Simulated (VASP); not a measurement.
These are PBE GGA, VASP's PBE PAW potentials (set 64) (plane waves; VASP) values and carry that method's errors.

Input for VASP

POSCAR:
```
HgTe
1
    0.0000000000     6.4600000000     6.4600000000
    6.4600000000     0.0000000000     6.4600000000
    6.4600000000     6.4600000000     0.0000000000
Hg Te
8 8
Direct
  0.0000000000   0.0000000000   0.0000000000
  0.0000000000   0.0000000000   0.5000000000
  0.0000000000   0.5000000000   0.0000000000
  0.0000000000   0.5000000000   0.5000000000
  0.5000000000   0.0000000000   0.0000000000
  0.5000000000   0.0000000000   0.5000000000
  0.5000000000   0.5000000000   0.0000000000
  0.5000000000   0.5000000000   0.5000000000
  0.1250000000   0.1250000000   0.1250000000
  0.1250000000   0.1250000000   0.6250000000
  0.1250000000   0.6250000000   0.1250000000
  0.1250000000   0.6250000000   0.6250000000
  0.6250000000   0.1250000000   0.1250000000
  0.6250000000   0.1250000000   0.6250000000
  0.6250000000   0.6250000000   0.1250000000
  0.6250000000   0.6250000000   0.6250000000
```

**KPOINTS**
```
Automatic mesh
0
Gamma
 1 1 1
```

### INCAR
```
! general
SYSTEM     =HgTe
PREC       =Normal
ENCUT      =300
LREAL      =Auto
ISYM       =0

! electronic loop
EDIFF      =1E-5
NELM       =100
NELMIN     =4
ALGO       =Fast

! smearing
ISMEAR     =-1
SIGMA      =0.1034

! functional
GGA        =PE

! ions
IBRION     =0
NSW        =50
ISIF       =2
POTIM      =1
TEBEG      =1200
TEEND      =1200
MDALGO     =2
SMASS      =-3
RANDOM_SEED=891012 0 0

! output
LWAVE      =.FALSE.
LCHARG     =.FALSE.
```

POTCAR, in this order: Hg Te (PBE.64 set). Program: vasp_gam.

The run wrote:

**OSZICAR**
```
...
       N       E                     dE             d eps       ncg     rms          rms(c)
DAV:   1    -0.170643304435E+02    0.30467E-01   -0.37523E-04   152   0.283E-01    0.148E-02
RMM:   2    -0.170643367601E+02   -0.63166E-05   -0.97917E-05   164   0.229E-02    0.560E-03
RMM:   3    -0.170643366418E+02    0.11829E-06   -0.45312E-06    88   0.629E-03    0.259E-03
RMM:   4    -0.170643363336E+02    0.30819E-06   -0.30884E-07    29   0.215E-03
     36 T=   836. E= -.15442871E+02 F= -.17064336E+02 E0= -.16856372E+02  EK= 0.16215E+01 SP= 0.00E+00 SK= 0.00E+00
       N       E                     dE             d eps       ncg     rms          rms(c)
DAV:   1    -0.170339691618E+02    0.30367E-01   -0.35934E-04   104   0.279E-01    0.736E-03
RMM:   2    -0.170339756290E+02   -0.64672E-05   -0.88635E-05   162   0.215E-02    0.625E-03
RMM:   3    -0.170339753857E+02    0.24327E-06   -0.38694E-06    88   0.573E-03    0.416E-03
RMM:   4    -0.170339751716E+02    0.21409E-06   -0.21835E-07    25   0.175E-03
     37 T=   821. E= -.15442871E+02 F= -.17033975E+02 E0= -.16826246E+02  EK= 0.15911E+01 SP= 0.00E+00 SK= 0.00E+00
       N       E                     dE             d eps       ncg     rms          rms(c)
DAV:   1    -0.170036694303E+02    0.30306E-01   -0.34197E-04   104   0.274E-01    0.113E-02
RMM:   2    -0.170036705790E+02   -0.11487E-05   -0.77424E-05   164   0.204E-02    0.590E-03
RMM:   3    -0.170036708153E+02   -0.23627E-06   -0.32868E-06    88   0.554E-03    0.261E-03
RMM:   4    -0.170036707663E+02    0.48974E-07   -0.10921E-07    20   0.163E-03
     38 T=   805. E= -.15442872E+02 F= -.17003671E+02 E0= -.16796191E+02  EK= 0.15608E+01 SP= 0.00E+00 SK= 0.00E+00
       N       E                     dE             d eps       ncg     rms          rms(c)
DAV:   1    -0.169734520901E+02    0.30219E-01   -0.33000E-04   104   0.272E-01    0.108E-02
RMM:   2    -0.169734519678E+02    0.12230E-06   -0.40782E-05   120   0.155E-02    0.558E-03
RMM:   3    -0.169734521205E+02   -0.15268E-06   -0.16122E-06    83   0.442E-03    0.277E-03
RMM:   4    -0.169734521067E+02    0.13764E-07   -0.40757E-10    11   0.125E-03
     39 T=   789. E= -.15442844E+02 F= -.16973452E+02 E0= -.16766224E+02  EK= 0.15306E+01 SP= 0.00E+00 SK= 0.00E+00
       N       E                     dE             d eps       ncg     rms          rms(c)
DAV:   1    -0.169434707278E+02    0.29981E-01   -0.31752E-04   104   0.267E-01    0.369E-03
RMM:   2    -0.169434712357E+02   -0.50791E-06   -0.12301E-05    90   0.944E-03    0.271E-03
RMM:   3    -0.169434712063E+02    0.29417E-07   -0.17523E-07    30   0.243E-03    0.182E-03
RMM:   4    -0.169434712065E+02   -0.23283E-09   -0.38226E-07    44   0.276E-03
     40 T=   774. E= -.15442848E+02 F= -.16943471E+02 E0= -.16736503E+02  EK= 0.15006E+01 SP= 0.00E+00 SK= 0.00E+00
       N       E                     dE             d eps       ncg     rms          rms(c)
DAV:   1    -0.169137480902E+02    0.29723E-01   -0.30782E-04   104   0.263E-01    0.299E-03
RMM:   2    -0.169137482797E+02   -0.18942E-06   -0.54930E-06    89   0.664E-03    0.198E-03
RMM:   3    -0.169137482330E+02    0.46668E-07   -0.42942E-08    15   0.178E-03    0.152E-03
RMM:   4    -0.169137481982E+02    0.34810E-07   -0.31205E-07    30   0.251E-03
     41 T=   759. E= -.15442837E+02 F= -.16913748E+02 E0= -.16707047E+02  EK= 0.14709E+01 SP= 0.00E+00 SK= 0.00E+00
       N       E                     dE             d eps       ncg     rms          rms(c)
DAV:   1    -0.168843939672E+02    0.29354E-01   -0.29649E-04   104   0.260E-01    0.332E-03
RMM:   2    -0.168843947028E+02   -0.73552E-06   -0.10063E-05    89   0.807E-03    0.333E-03
RMM:   3    -0.168843946759E+02    0.26852E-07   -0.43031E-07    35   0.247E-03    0.316E-03
RMM:   4    -0.168843944753E+02    0.20057E-06   -0.61102E-08    12   0.221E-03
     42 T=   743. E= -.15442823E+02 F= -.16884394E+02 E0= -.16677966E+02  EK= 0.14416E+01 SP= 0.00E+00 SK= 0.00E+00
       N       E                     dE             d eps       ncg     rms          rms(c)
DAV:   1    -0.168555655769E+02    0.28829E-01   -0.29525E-04   104   0.255E-01    0.598E-03
RMM:   2    -0.168555693709E+02   -0.37941E-05   -0.41362E-05   124   0.163E-02    0.802E-03
RMM:   3    -0.168555693791E+02   -0.82309E-08   -0.24891E-06    88   0.477E-03    0.660E-03
RMM:   4    -0.168555691139E+02    0.26528E-06   -0.18580E-08    15   0.172E-03
     43 T=   729. E= -.15442850E+02 F= -.16855569E+02 E0= -.16649416E+02  EK= 0.14127E+01 SP= 0.00E+00 SK= 0.00E+00
       N       E                     dE             d eps       ncg     rms          rms(c)
DAV:   1    -0.168271801990E+02    0.28389E-01   -0.38421E-04   200   0.262E-01    0.359E-02
RMM:   2    -0.168271939583E+02   -0.13759E-04   -0.15197E-04   164   0.312E-02    0.118E-02
RMM:   3    -0.168271897085E+02    0.42498E-05   -0.11849E-05    97   0.977E-03    0.763E-03
RMM:   4    -0.168271888145E+02    0.89403E-06   -0.65311E-06    89   0.550E-03
     44 T=   714. E= -.15442830E+02 F= -.16827189E+02 E0= -.16621329E+02  EK= 0.13844E+01 SP= 0.00E+00 SK= 0.00E+00
       N       E                     dE             d eps       ncg     rms          rms(c)
DAV:   1    -0.167992853653E+02    0.27904E-01   -0.32696E-04   184   0.250E-01    0.279E-02
RMM:   2    -0.167992978281E+02   -0.12463E-04   -0.13694E-04   163   0.257E-02    0.154E-02
RMM:   3    -0.167992953903E+02    0.24377E-05   -0.83007E-06    95   0.827E-03    0.129E-02
RMM:   4    -0.167992939295E+02    0.14609E-05   -0.70594E-06    91   0.578E-03
     45 T=   700. E= -.15442823E+02 F= -.16799294E+02 E0= -.16593725E+02  EK= 0.13565E+01 SP= 0.00E+00 SK= 0.00E+00
       N       E                     dE             d eps       ncg     rms          rms(c)
DAV:   1    -0.167719155083E+02    0.27380E-01   -0.27438E-04   152   0.244E-01    0.160E-02
RMM:   2    -0.167719178737E+02   -0.23655E-05   -0.30962E-05   117   0.123E-02    0.778E-03
RMM:   3    -0.167719179103E+02   -0.36542E-07   -0.26287E-06    85   0.466E-03    0.497E-03
RMM:   4    -0.167719178451E+02    0.65189E-07   -0.33386E-07    30   0.201E-03
     46 T=   685. E= -.15442812E+02 F= -.16771918E+02 E0= -.16566652E+02  EK= 0.13291E+01 SP= 0.00E+00 SK= 0.00E+00
       N       E                     dE             d eps       ncg     rms          rms(c)
DAV:   1    -0.167452056286E+02    0.26712E-01   -0.24978E-04   104   0.239E-01    0.100E-02
RMM:   2    -0.167452063717E+02   -0.74311E-06   -0.12663E-05   104   0.890E-03    0.550E-03
RMM:   3    -0.167452065715E+02   -0.19984E-06   -0.19343E-06    55   0.356E-03    0.342E-03
RMM:   4    -0.167452065651E+02    0.64520E-08   -0.30982E-07    24   0.209E-03
     47 T=   672. E= -.15442823E+02 F= -.16745207E+02 E0= -.16540247E+02  EK= 0.13024E+01 SP= 0.00E+00 SK= 0.00E+00
       N       E                     dE             d eps       ncg     rms          rms(c)
DAV:   1    -0.167191942329E+02    0.26012E-01   -0.24083E-04   104   0.236E-01    0.242E-03
RMM:   2    -0.167191951270E+02   -0.89406E-06   -0.11590E-05    90   0.914E-03    0.317E-03
RMM:   3    -0.167191951071E+02    0.19889E-07   -0.39449E-07    35   0.252E-03    0.308E-03
RMM:   4    -0.167191950357E+02    0.71381E-07   -0.17954E-08     9   0.208E-03
     48 T=   658. E= -.15442823E+02 F= -.16719195E+02 E0= -.16514551E+02  EK= 0.12764E+01 SP= 0.00E+00 SK= 0.00E+00
       N       E                     dE             d eps       ncg     rms          rms(c)
DAV:   1    -0.166938789510E+02    0.25316E-01   -0.23849E-04   104   0.231E-01    0.409E-03
RMM:   2    -0.166938821545E+02   -0.32035E-05   -0.34648E-05   120   0.149E-02    0.549E-03
RMM:   3    -0.166938821467E+02    0.78180E-08   -0.20662E-06    88   0.419E-03    0.487E-03
RMM:   4    -0.166938820016E+02    0.14512E-06   -0.13735E-14    10   0.163E-03
     49 T=   645. E= -.15442805E+02 F= -.16693882E+02 E0= -.16489553E+02  EK= 0.12511E+01 SP= 0.00E+00 SK= 0.00E+00
       N       E                     dE             d eps       ncg     rms          rms(c)
DAV:   1    -0.166693524117E+02    0.24530E-01   -0.32019E-04   192   0.238E-01    0.342E-02
RMM:   2    -0.166693624770E+02   -0.10065E-04   -0.12244E-04   163   0.287E-02    0.117E-02
RMM:   3    -0.166693581997E+02    0.42774E-05   -0.11858E-05    97   0.921E-03    0.702E-03
RMM:   4    -0.166693575408E+02    0.65882E-06   -0.56490E-06    88   0.514E-03
     50 T=   633. E= -.15442808E+02 F= -.16669358E+02 E0= -.16465362E+02  EK= 0.12265E+01 SP= 0.00E+00 SK= 0.00E+00
```

### OUTCAR
```
------------------------ aborting loop because EDIFF is reached ----------------------------------------
  FORCE on cell =-STRESS in cart. coord.  units (eV):
  Direction    XX          YY          ZZ          XY          YZ          ZX
  --------------------------------------------------------------------------------------
  Total       35.0611071     32.8524620     34.0457884      4.9086413      2.4691361      3.9907940
  in kB      104.1858307     97.6227313    101.1687604     14.5862728      7.3371613     11.8588436
  external PRESSURE =     100.9924408 kB  Pullay stress =       0.0000000 kB
  kinetic pressure (ideal gas correction) =      2.45 kB
  total pressure  =    103.45 kB
  Total+kin.   106.475     101.131     102.733      14.429       6.710      13.326
  volume of cell :      539.17
      direct lattice vectors                 reciprocal lattice vectors
     0.000000000  6.460000000  6.460000000    -0.077399381  0.077399381  0.077399381
     6.460000000  0.000000000  6.460000000     0.077399381 -0.077399381  0.077399381
     6.460000000  6.460000000  0.000000000     0.077399381  0.077399381 -0.077399381
 POSITION                                       TOTAL-FORCE (eV/Angst)
 -----------------------------------------------------------------------------------
      6.45606      0.10050      6.43803         0.185669     -1.551756      0.079566
      9.63058      9.69030     12.81911        -0.639567     -0.528549     -0.292878
      3.34910      0.10128      3.34325        -0.235428     -0.604984     -0.551029
      6.48163      9.51471      9.73705        -0.020557      0.690792     -0.021979
      6.50113      9.58447      3.36445         0.295256      0.406808     -1.541864
      9.72713      6.67616      9.67374        -0.440235     -0.698452     -0.403287
      3.34149      3.25078      6.51364        -0.304678      0.052652      0.122515
      6.37010      6.45192      6.46398         0.484154     -0.319868     -0.315661
      1.58828      1.33951      1.64853         0.382601      0.788887      0.339016
      4.56298      4.82046      1.44827         0.596472      0.696380      0.987641
      4.88003      1.56227      4.96519         0.173194      0.869793     -0.147840
      8.06389      4.97448      4.78138        -0.367188     -0.510956     -0.134142
      1.65004      4.61555      4.81147         0.644596      1.056208      0.171222
      4.95781      8.10554      4.82630        -1.187071     -0.318325      0.382831
      4.84054      4.96246      8.02192        -0.035626     -0.372745      0.812110
      7.93783      8.14374      7.92170         0.479663      0.298689      0.487719
 -----------------------------------------------------------------------------------
    total drift:                                0.011255     -0.045427     -0.026058
  FREE ENERGIE OF THE ION-ELECTRON SYSTEM (eV)
  ---------------------------------------------------
  free  energy   TOTEN  =       -16.6693575408 eV

  energy  without entropy=      -16.2613656775  energy(sigma->0) =      -16.46536161
  ENERGY OF THE ELECTRON-ION-THERMOSTAT SYSTEM (eV)
  ---------------------------------------------------
% ion-electron   TOTEN  =       -16.669358  see above
  kinetic energy EKIN   =         1.226550
  kin. lattice  EKIN_LAT=         0.000000  (temperature  632.60 K)
  nose potential ES     =         0.000000
  nose kinetic   EPS    =         0.000000
  ---------------------------------------------------
  total energy   ETOTAL =       -15.442808 eV
```
(Selected blocks of OUTCAR.)

**CONTCAR**
```
HgTe
   1.00000000000000
     0.0000000000000000    6.4600000000000000    6.4600000000000000
     6.4600000000000000    0.0000000000000000    6.4600000000000000
     6.4600000000000000    6.4600000000000000    0.0000000000000000
  Hg              Te
     8     8
Direct
     0.0063829756860860   -0.0097842828067419    0.0091739872216772
    -0.0031866055718184   -0.0124308574959427    0.5032334706610964
     0.0073862815776661    0.5101443245023356    0.0082916833752947
    -0.0115997711597671    0.5188829883680709    0.4844656928541538
     0.4990547780813576    0.0217581003259045   -0.0153912648112440
     0.5125984353477918   -0.0151154003807723    0.5208625307656525
     0.4971310915670357    0.5111719871736636    0.0060857592316927
     0.5066405840006272    0.4939755839163859    0.4921087556096767
     0.1083408641412995    0.1468495545032290    0.0990138639806294
     0.1320239762873120    0.0921671018145904    0.6141770333070040
     0.1275098773906733    0.6410955257474561    0.1143275644525238
     0.1309577708914079    0.6091944732531014    0.6390861008933335
     0.6019335438515978    0.1428760233038186    0.1125473628590051
     0.6171849759608167    0.1299209789255168    0.6375420001647982
     0.6303279852190622    0.6114555210311409    0.1378546181180232
     0.6290716764003234    0.5971973718732924    0.6315695358140578
```

The cell is a supercell, built from HgTe (zinc blende). Its lattice is the typed one, not relaxed at this level. With 16 atoms and the Γ point alone, the energies, forces and pressure aren't converged with k-points or cell size, so they aren't those of bulk HgTe. The run keeps the total energy constant, with no thermostat: started on ideal sites at 1200 K, it turns kinetic into potential energy and cools, and 50 fs is too short to equilibrate.
